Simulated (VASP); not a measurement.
Level of theory: PBEsol GGA, VASP's PBE PAW potentials (set 64) (plane waves; VASP).

VASP input:

### POSCAR
```
SrSnO3
4.06420
  1.0000000828   0.0000000000   0.0000000000
  0.0000000000   1.0000000828   0.0000000000
  0.0000000000   0.0000000000   1.0000000828
Sr Sn O
1 1 3
direct
  0.5000000000   0.5000000000   0.5000000000
  0.0000000000   0.0000000000   0.0000000000
  0.5000000000   0.0000000000   0.0000000000
  0.0000000000   0.5000000000   0.0000000000
  0.0000000000   0.0000000000   0.5000000000
```

### KPOINTS
```
k-points along high-symmetry lines
15
Line-mode
Reciprocal
  0.000000   0.000000   0.000000 ! GAMMA
  0.000000   0.500000   0.000000 ! X

  0.000000   0.500000   0.000000 ! X
  0.500000   0.500000   0.000000 ! M

  0.500000   0.500000   0.000000 ! M
  0.000000   0.000000   0.000000 ! GAMMA

  0.000000   0.000000   0.000000 ! GAMMA
  0.500000   0.500000   0.500000 ! R

  0.500000   0.500000   0.500000 ! R
  0.000000   0.500000   0.000000 ! X

  0.500000   0.500000   0.500000 ! R
  0.500000   0.500000   0.000000 ! M
```

INCAR:
```
# general
SYSTEM  = SrSnO3
PREC    = Accurate
ENCUT   = 520
LREAL   = .FALSE.
LASPH   = .TRUE.
ICHARG  = 11

# electronic loop
EDIFF   = 1E-7
NELM    = 100
ALGO    = Normal
LMAXMIX = 4

# smearing
ISMEAR  = 0
SIGMA   = 0.05

# functional
GGA     = PS

# output
LWAVE   = .FALSE.
LCHARG  = .FALSE.
LORBIT  = 11
```

POTCAR, in this order: Sr_sv Sn_d O (PBE.64 set). Program: vasp_std. Read from the step before: CHGCAR.

The run wrote:

File OUTCAR:
```
 ion  position               nearest neighbor table
   1  0.500  0.500  0.500-   3 2.87   4 2.87   5 2.87   3 2.87   4 2.87   3 2.87   5 2.87   3 2.87
                             4 2.87   5 2.87   4 2.87   5 2.87   2 3.52   2 3.52   2 3.52   2 3.52
   2  0.000  0.000  0.000-   3 2.03   4 2.03   5 2.03   5 2.03   4 2.03   3 2.03   1 3.52   1 3.52
                             1 3.52   1 3.52   1 3.52   1 3.52   1 3.52   1 3.52
   3  0.500  0.000  0.000-   2 2.03   2 2.03   1 2.87   1 2.87   1 2.87   1 2.87
   4  0.000  0.500  0.000-   2 2.03   2 2.03   1 2.87   1 2.87   1 2.87   1 2.87
   5  0.000  0.000  0.500-   2 2.03   2 2.03   1 2.87   1 2.87   1 2.87   1 2.87
  LATTYP: Found a simple cubic cell.
 ALAT       =     4.0642003367
 Subroutine PRICEL returns:
 Original cell was already a primitive cell.
 Subroutine GETGRP returns: Found 48 space group operations
The static configuration has the point symmetry O_h .
The dynamic configuration has the point symmetry O_h .
 Subroutine INISYM returns: Found 48 space group operations
   k-points           NKPTS =     90   k-points in BZ     NKDIM =     90   number of bands    NBANDS=     25
   number of dos      NEDOS =    301   number of ions     NIONS =      5
   total plane-waves  NPLWV =  27000
   dimension x,y,z NGX =    30 NGY =   30 NGZ =   30
   dimension x,y,z NGXF=    60 NGYF=   60 NGZF=   60
   ions per type =               1   1   3
   PREC   = accura    normal or accurate (medium, high low for compatibility)
   ISTART =      0    job   : 0-new  1-cont  2-samecut
   ICHARG =     11    charge: 1-file 2-atom 10-const
...
```

OSZICAR:
```
       N       E                     dE             d eps       ncg     rms          rms(c)
DAV:   1     0.444730061790E+03    0.44473E+03   -0.21805E+04  4660   0.221E+03
DAV:   2     0.252743066028E+02   -0.41946E+03   -0.41035E+03  4976   0.574E+02
DAV:   3    -0.288662142187E+02   -0.54141E+02   -0.52816E+02  5684   0.172E+02
DAV:   4    -0.318286254573E+02   -0.29624E+01   -0.29564E+01  7321   0.368E+01
DAV:   5    -0.318856595545E+02   -0.57034E-01   -0.56984E-01  6462   0.408E+00
DAV:   6    -0.318867888936E+02   -0.11293E-02   -0.11284E-02  6759   0.518E-01
DAV:   7    -0.318868216480E+02   -0.32754E-04   -0.32714E-04  6416   0.697E-02
DAV:   8    -0.318868223353E+02   -0.68736E-06   -0.68726E-06  7133   0.100E-02
DAV:   9    -0.318868223471E+02   -0.11803E-07   -0.11832E-07  5143   0.135E-03
   1 F= -.31886822E+02 E0= -.31886822E+02  d E =-.202873E-12
```

File OUTCAR:
```
 val. band max:        4.4040995172   @ k =   0.5000   0.5000   0.5000

 cond. band min:       5.7058256064   @ k =   0.0000   0.0000   0.0000



 k-point     1 :       0.0000    0.0000    0.0000
  band No.  band energies     occupation
      1     -28.5507      2.00000
      2     -16.1744      2.00000
      3     -16.1744      2.00000
      4     -15.1849      2.00000
      5     -15.1849      2.00000
      6     -15.1849      2.00000
      7     -13.6837      2.00000
      8     -10.5522      2.00000
      9     -10.5522      2.00000
     10     -10.5522      2.00000
     11     -10.2003      2.00000
     12     -10.2003      2.00000
     13      -0.6309      2.00000
     14      -0.6309      2.00000
     15      -0.6309      2.00000
     16       3.3168      2.00000
     17       3.3168      2.00000
     18       3.3168      2.00000
     19       3.5526      2.00000
     20       3.5526      2.00000
     21       3.5526      2.00000
     22       5.7058      0.00000
     23       9.5255      0.00000
     24       9.5255      0.00000
     25      10.1999      0.00000

 k-point     2 :       0.0000    0.0357    0.0000
  band No.  band energies     occupation
      1     -28.5505      2.00000
      2     -16.1743      2.00000
      3     -16.1702      2.00000
      4     -15.1852      2.00000
      5     -15.1852      2.00000
      6     -15.1849      2.00000
      7     -13.6811      2.00000
      8     -10.5664      2.00000
      9     -10.5516      2.00000
     10     -10.5516      2.00000
     11     -10.2015      2.00000
     12     -10.1998      2.00000
     13      -0.6292      2.00000
     14      -0.6292      2.00000
     15      -0.6268      2.00000
     16       3.3065      2.00000
     17       3.3123      2.00000
     18       3.3123      2.00000
     19       3.5122      2.00000
     20       3.5494      2.00000
     21       3.5494      2.00000
     22       5.7643      0.00000
     23       9.5441      0.00000
     24       9.5467      0.00000
...
```

The density is held fixed in this step, so its total energy and stress have no physical meaning. Unless said otherwise, spin-orbit coupling is left out, though it shifts the bands of the heavy elements here.

The structure comes from a computed database's SrSnO3 entry (Pm-3m); how it stands against other phases isn't given here. It was relaxed first.
